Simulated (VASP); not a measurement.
# CrO2: magnetic orders, part 3 of 5

Is CrO2 a ferromagnet or an antiferromagnet at this level? The start is a cell from a database of measured crystal structures.

VASP 6.6.1, plane waves and PAW; the level of theory is named at each step.

Still holding for the runs below: The magnetic state follows from one typed start and may not be the lowest.

So far, largest spin moment in the PAW sphere (μB): step 2 (magnetic order, 6 atoms, start order ferro, PBE, DFT+U, from parallel moments) 2.37; step 3 (magnetic order, 6 atoms, start order antiferro) 2.02; step 4 (magnetic order, 12 atoms, start order antiferro q=(0,1/2,0)) 2.20.

**5. Magnetic order, 12 atoms, start order antiferro q=(0,0,1/2)**

Level of this step: PBE, DFT+U (Cr d 3.5 eV), spin-polarised, from moments of both signs; plane waves and PAW (Cr_pv, O) (VASP).

INCAR

```
SYSTEM = CrO2
PREC = Accurate
ENCUT = 480
EDIFF = 1E-06
NELM = 150
ISMEAR = -1
SIGMA = 0.1
LREAL = .FALSE.
ALGO = Normal
GGA = PE
NBANDS = 64
ISPIN = 2
MAGMOM = 3 -3 3 -3 0 0 0 0 0 0 0 0
LDAU = .TRUE.
LDAUTYPE = 2
LDAUL = 2 -1
LDAUU = 3.5 0
LDAUJ = 0 0
LDAUPRINT = 1
LASPH = .TRUE.
LMAXMIX = 4
LORBIT = 11
LWAVE = .FALSE.
LCHARG = .FALSE.
KPAR = 4
AMIX = 0.2
BMIX = 1E-04
AMIX_MAG = 0.8
BMIX_MAG = 1E-04
```

POSCAR

```
CrO2
1.0
    4.4210000000      0.0000000000      0.0000000000
    0.0000000000      4.4210000000      0.0000000000
    0.0000000000      0.0000000000      5.8340000000
Cr O
4 8
Direct
    0.0000000000      0.0000000000      0.0000000000
    0.0000000000      0.0000000000      0.5000000000
    0.5000000000      0.5000000000      0.2500000000
    0.5000000000      0.5000000000      0.7500000000
    0.3010000000      0.3010000000      0.0000000000
    0.3010000000      0.3010000000      0.5000000000
    0.1990000000      0.8010000000      0.2500000000
    0.1990000000      0.8010000000      0.7500000000
    0.6990000000      0.6990000000      0.0000000000
    0.6990000000      0.6990000000      0.5000000000
    0.8010000000      0.1990000000      0.2500000000
    0.8010000000      0.1990000000      0.7500000000
```

KPOINTS

```
Automatic mesh
0
Gamma
8 8 5
0 0 0
```

PAW data sets: Cr_pv and O (PBE family, release 64).

The run is started by

```sh
$ mpirun -np 4 vasp_std
```

The log of the run:

```text
[... set-up lines as in an earlier step ...]
 entering main loop
       N       E                     dE             d eps       ncg     rms          rms(c)
DAV:   1     0.129765187809E+04    0.12977E+04   -0.49058E+04 11544   0.161E+03
DAV:   2     0.332218904080E+02   -0.12644E+04   -0.11546E+04 12224   0.509E+02
DAV:   3    -0.113404331219E+03   -0.14663E+03   -0.14136E+03 13216   0.183E+02
DAV:   4    -0.117872435073E+03   -0.44681E+01   -0.44154E+01 12968   0.311E+01
[...]
DAV:  22    -0.886306784617E+02   -0.10742E-05   -0.41227E-06 12656   0.141E-02    0.154E-02
DAV:  23    -0.886306815017E+02   -0.30401E-05   -0.17510E-06  8680   0.118E-02    0.149E-02
DAV:  24    -0.886306813500E+02    0.15168E-06   -0.48183E-07  6992   0.400E-03
   1 F= -.88630681E+02 E0= -.88615508E+02  d E =-.303457E-01  mag=     0.0000
```

Run time: 4.5 min. Hardware: 4 MPI ranks of AMD EPYC 7R43, shared host; peak memory 1.9 GiB.

Parts of OUTCAR (step 5):

```text
  Total        5.5223355      5.5223355      9.0063561      0.0000000      0.0000000      0.0000000
  in kB       77.5936027     77.5936027    126.5471130      0.0000000      0.0000000      0.0000000
  external PRESSURE =      93.9114395 kB  Pullay stress =       0.0000000 kB

 POSITION                                       TOTAL-FORCE (eV/Angst)
 -----------------------------------------------------------------------------------
      0.00000      0.00000      0.00000         0.000000      0.000000      0.307833
      0.00000      0.00000      2.91700         0.000000      0.000000      0.307833
      2.21050      2.21050      1.45850        -0.000000      0.000000     -0.307833
      2.21050      2.21050      4.37550         0.000000     -0.000000     -0.307833
      1.33072      1.33072      0.00000        -0.313577     -0.313577     -0.031080
      1.33072      1.33072      2.91700        -0.313577     -0.313577     -0.031080
      0.87978      3.54122      1.45850         0.313577     -0.313577      0.031080
      0.87978      3.54122      4.37550         0.313577     -0.313577      0.031080
      3.09028      3.09028      0.00000         0.313577      0.313577     -0.031080
      3.09028      3.09028      2.91700         0.313577      0.313577     -0.031080
      3.54122      0.87978      1.45850        -0.313577      0.313577      0.031080
      3.54122      0.87978      4.37550        -0.313577      0.313577      0.031080
 -----------------------------------------------------------------------------------
    total drift:                               -0.000000     -0.000000      0.000000

  FREE ENERGIE OF THE ION-ELECTRON SYSTEM (eV)
  ---------------------------------------------------
  free  energy   TOTEN  =       -88.6306813500 eV

  energy  without entropy=      -88.6003356348  energy(sigma->0) =      -88.61550849

 magnetization (x)
# of ion       s       p       d       tot
------------------------------------------
    1        0.011   0.022   2.065   2.098
    2       -0.011  -0.022  -2.065  -2.098
    3        0.011   0.022   2.065   2.098
    4       -0.011  -0.022  -2.065  -2.098
    5       -0.002  -0.064   0.000  -0.066
    6        0.002   0.064   0.000   0.066
    7       -0.002  -0.064   0.000  -0.066
    8        0.002   0.064   0.000   0.066
    9       -0.002  -0.064   0.000  -0.066
   10        0.002   0.064   0.000   0.066
   11       -0.002  -0.064   0.000  -0.066
   12        0.002   0.064   0.000   0.066
--------------------------------------------------
tot          0.000   0.000   0.000   0.000

[... 3 further parts left out ...]
[key lines of the parts left out:]
E-fermi :   5.2040
```

The gap is under twice the smearing width, so the edge states are partly filled and the run can't tell a small gap from a semimetal.

The largest moment at the end is 2.10 μB, and the moments of the cell sum to 0.00 μB.

**6. Magnetic order, 12 atoms, start order antiferro q=(1/2,1/2,1/2)**

INCAR is that of step 5.

POSCAR

```
CrO2
1.0
    8.8420000000      0.0000000000      0.0000000000
    4.4210000000      4.4210000000      0.0000000000
    4.4210000000      0.0000000000      2.9170000000
Cr O
4 8
Direct
    0.0000000000      0.0000000000      0.0000000000
    0.5000000000      0.0000000000      0.0000000000
    0.7500000000      0.5000000000      0.5000000000
    0.2500000000      0.5000000000      0.5000000000
    0.0000000000      0.3010000000      0.0000000000
    0.5000000000      0.3010000000      0.0000000000
    0.4490000000      0.8010000000      0.5000000000
    0.9490000000      0.8010000000      0.5000000000
    0.0000000000      0.6990000000      0.0000000000
    0.5000000000      0.6990000000      0.0000000000
    0.0510000000      0.1990000000      0.5000000000
    0.5510000000      0.1990000000      0.5000000000
```

KPOINTS

```
Automatic mesh
0
Gamma
7 7 14
0 0 0
```

The run is started by

```sh
$ mpirun -np 4 vasp_std
```

The log of the run:

```text
[... set-up lines as in an earlier step ...]
 entering main loop
       N       E                     dE             d eps       ncg     rms          rms(c)
DAV:   1     0.129655428998E+04    0.12966E+04   -0.49076E+04 20528   0.161E+03
DAV:   2     0.328050485461E+02   -0.12637E+04   -0.11548E+04 21768   0.509E+02
DAV:   3    -0.113531359553E+03   -0.14634E+03   -0.14121E+03 23320   0.183E+02
DAV:   4    -0.117888252906E+03   -0.43569E+01   -0.43156E+01 23040   0.310E+01
[...]
DAV:  19    -0.886635631438E+02    0.18414E-05   -0.12229E-04 26952   0.914E-02    0.241E-02
DAV:  20    -0.886635720756E+02   -0.89317E-05   -0.64432E-05 23176   0.554E-02    0.231E-02
DAV:  21    -0.886635727259E+02   -0.65039E-06   -0.27717E-06 21952   0.916E-03
   1 F= -.88663573E+02 E0= -.88654056E+02  d E =-.190337E-01  mag=    -0.0000
```

Elapsed: 15 min, on 4 MPI ranks; peak memory 3.5 GiB.

From OUTCAR (step 6):

```text
  Total        5.4490524      5.4490524      9.0494405      0.0000000      0.0000000      0.0000000
  in kB       76.5639112     76.5639112    127.1524865      0.0000000      0.0000000      0.0000000
  external PRESSURE =      93.4267696 kB  Pullay stress =       0.0000000 kB

 POSITION                                       TOTAL-FORCE (eV/Angst)
 -----------------------------------------------------------------------------------
      0.00000      0.00000      0.00000        -0.000000      0.000000     -0.046946
      4.42100      0.00000      0.00000        -0.000000      0.000000     -0.046946
     11.05250      2.21050      1.45850        -0.000000      0.000000     -0.046946
      6.63150      2.21050      1.45850        -0.000000      0.000000     -0.046946
      1.33072      1.33072      0.00000        -0.304405     -0.304405      0.023473
      5.75172      1.33072      0.00000        -0.304405     -0.304405      0.023473
      9.72178      3.54122      1.45850         0.304405     -0.304405      0.023473
     14.14278      3.54122      1.45850         0.304405     -0.304405      0.023473
      3.09028      3.09028      0.00000         0.304405      0.304405      0.023473
      7.51128      3.09028      0.00000         0.304405      0.304405      0.023473
      3.54122      0.87978      1.45850        -0.304405      0.304405      0.023473
      7.96222      0.87978      1.45850        -0.304405      0.304405      0.023473
 -----------------------------------------------------------------------------------
    total drift:                                0.000000      0.000000     -0.000289

  FREE ENERGIE OF THE ION-ELECTRON SYSTEM (eV)
  ---------------------------------------------------
  free  energy   TOTEN  =       -88.6635727259 eV

  energy  without entropy=      -88.6445390253  energy(sigma->0) =      -88.65405588

 magnetization (x)
# of ion       s       p       d       tot
------------------------------------------
    1        0.011   0.022   2.074   2.107
    2       -0.011  -0.022  -2.074  -2.107
    3        0.011   0.022   2.074   2.107
    4       -0.011  -0.022  -2.074  -2.107
    5       -0.002  -0.058   0.000  -0.060
    6        0.002   0.058   0.000   0.060
    7       -0.002  -0.058   0.000  -0.060
    8        0.002   0.058   0.000   0.060
    9       -0.002  -0.058   0.000  -0.060
   10        0.002   0.058   0.000   0.060
   11       -0.002  -0.058   0.000  -0.060
   12        0.002   0.058   0.000   0.060
--------------------------------------------------
tot          0.000   0.000   0.000   0.000

[... 3 further parts left out ...]
[key lines of the parts left out:]
E-fermi :   5.2192
```

The largest moment at the end is 2.11 μB, and the moments of the cell sum to 0.00 μB.

**7. Magnetic order, 12 atoms, start order antiferro q=(0,1/2,1/2)**

INCAR is that of step 6.

POSCAR

```
CrO2
1.0
    4.4210000000      0.0000000000      0.0000000000
    0.0000000000      8.8420000000      0.0000000000
    0.0000000000      4.4210000000      2.9170000000
Cr O
4 8
Direct
    0.0000000000      0.0000000000      0.0000000000
    0.0000000000      0.5000000000      0.0000000000
    0.5000000000      0.0000000000      0.5000000000
    0.5000000000      0.5000000000      0.5000000000
    0.3010000000      0.1505000000      0.0000000000
    0.3010000000      0.6505000000      0.0000000000
    0.1990000000      0.1505000000      0.5000000000
    0.1990000000      0.6505000000      0.5000000000
    0.6990000000      0.3495000000      0.0000000000
    0.6990000000      0.8495000000      0.0000000000
    0.8010000000      0.8495000000      0.5000000000
    0.8010000000      0.3495000000      0.5000000000
```

KPOINTS

```
Automatic mesh
0
Gamma
7 6 10
0 0 0
```

The run is started by

```sh
$ mpirun -np 4 vasp_std
```

The log of the run:

```text
[banner, memory and clock lines left out]
running    4 mpi-ranks, on    1 nodes
[...]
LDA part: xc-table for (Slater+PW92), standard interpolation
|                                                                             |
|           W    W    AA    RRRRR   N    N  II  N    N   GGGG   !!!           |
|           W    W   A  A   R    R  NN   N  II  NN   N  G    G  !!!           |
|           W    W  A    A  R    R  N N  N  II  N N  N  G       !!!           |
|           W WW W  AAAAAA  RRRRR   N  N N  II  N  N N  G  GGG   !            |
|           WW  WW  A    A  R   R   N   NN  II  N   NN  G    G                |
|           W    W  A    A  R    R  N    N  II  N    N   GGGG   !!!           |
|                                                                             |
|     Your reciprocal lattice and k-lattice belong to different lattice       |
|     classes:                                                                |
|                                                                             |
|        The reciprocal lattice is base centered orthorhombic,                |
|        whereas your k-lattice is simple monoclinic.                         |
|                                                                             |
|     Results are often still useful ...                                      |
|                                                                             |

 POSCAR, INCAR and KPOINTS ok, starting setup
[...]
entering main loop
       N       E                     dE             d eps       ncg     rms          rms(c)
DAV:   1     0.129946851265E+04    0.12995E+04   -0.49076E+04 32824   0.161E+03
DAV:   2     0.332873128751E+02   -0.12662E+04   -0.11564E+04 34832   0.509E+02
DAV:   3    -0.113525030492E+03   -0.14681E+03   -0.14157E+03 37048   0.183E+02
DAV:   4    -0.117870243502E+03   -0.43452E+01   -0.42964E+01 37080   0.311E+01
[...]
DAV:  25    -0.886548747063E+02   -0.21937E-05   -0.99360E-06 36816   0.222E-02    0.112E-02
DAV:  26    -0.886548759244E+02   -0.12181E-05   -0.21928E-06 28296   0.895E-03    0.788E-03
DAV:  27    -0.886548758289E+02    0.95421E-07   -0.98942E-07 25664   0.132E-02
   1 F= -.88654876E+02 E0= -.88643825E+02  d E =-.221015E-01  mag=    -0.0000
```

Elapsed: 25 min, on 4 MPI ranks; peak memory 4.3 GiB.

The run was stopped at its time limit, and its numbers are not used.

(Continued in part 4 of 5.)

[Lines on the potential files, build, host, timing and source positions are cut from VASP's logs without a mark.]

[Logs are printed without paths, hosts, clocks, repeated set-up lines and the standing remarks that a program may print on its own settings, such as how far it seeks lower states.]

[Hosts, paths, dates, database ids (printed as entryN), source tags and the programs' standing remarks are cut or masked in the printed files.]

[Runs that stopped without an error message from VASP are left out.]

[In band tables of VASP the shares of atoms and orbitals are scaled to a sum of 1 inside the atoms' spheres.]
